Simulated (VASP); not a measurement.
Given:

```xyz
17
Lattice="5.6098 0.0000 0.0000 0.0000 5.6098 0.0000 0.0000 0.0000 20.1170" Properties=species:S:1:pos:R:3 pbc="T T T"
Pt     1.4024     1.4024     7.0834
Pt     4.2073     1.4024     7.0834
Pt     1.4024     4.2073     7.0834
Pt     4.2073     4.2073     7.0834
Pt     0.0000     0.0000     9.0668
Pt     2.8049     0.0000     9.0668
Pt     0.0000     2.8049     9.0668
Pt     2.8049     2.8049     9.0668
Pt     1.4024     1.4024    11.0502
Pt     4.2073     1.4024    11.0502
Pt     1.4024     4.2073    11.0502
Pt     4.2073     4.2073    11.0502
Pt     0.0000     0.0000    13.0335
Pt     2.8049     0.0000    13.0335
Pt     0.0000     2.8049    13.0335
Pt     2.8049     2.8049    13.0335
Cl     1.4024     1.4024    14.4785
```

Level of theory: PBE GGA, VASP's PBE PAW potentials (set 64) (plane waves; VASP 6.6.1). Settings: PREC = Normal, EDIFF = 1E-5, 400 eV cut-off, 5×5×1 Γ-centred mesh, first-order Methfessel-Paxton smearing of 0.10 eV, potentials Pt Cl.

Question: The ions are relaxed. What does this cell relax into?

Answer: 
```xyz
17
Lattice="5.6098 0.0000 0.0000 0.0000 5.6098 0.0000 0.0000 0.0000 20.1170" Properties=species:S:1:pos:R:3 pbc="T T T"
Pt     1.4024     1.4024     7.0999
Pt     4.2073     1.4024     7.1446
Pt     1.4024     4.2073     7.1446
Pt     4.2073     4.2073     7.1351
Pt     5.6086     5.6086     9.0600
Pt     2.8060     5.6086     9.0600
Pt     5.6086     2.8060     9.0600
Pt     2.8060     2.8060     9.0600
Pt     1.4024     1.4024    11.0140
Pt     4.2073     1.4024    10.9936
Pt     1.4024     4.2073    10.9936
Pt     4.2073     4.2073    11.0855
Pt     5.5812     5.5812    12.9820
Pt     2.8335     5.5812    12.9820
Pt     5.5812     2.8335    12.9820
Pt     2.8335     2.8335    12.9820
Cl     1.4024     1.4024    14.6352
```

Question: How much energy does the relaxation gain?

Answer: The energy (σ→0) changes by -18.0 meV/atom, in 11 ionic steps.

The cell is a thin slab with vacuum, built from Pt (fcc): (100) face, Cl adsorbed.
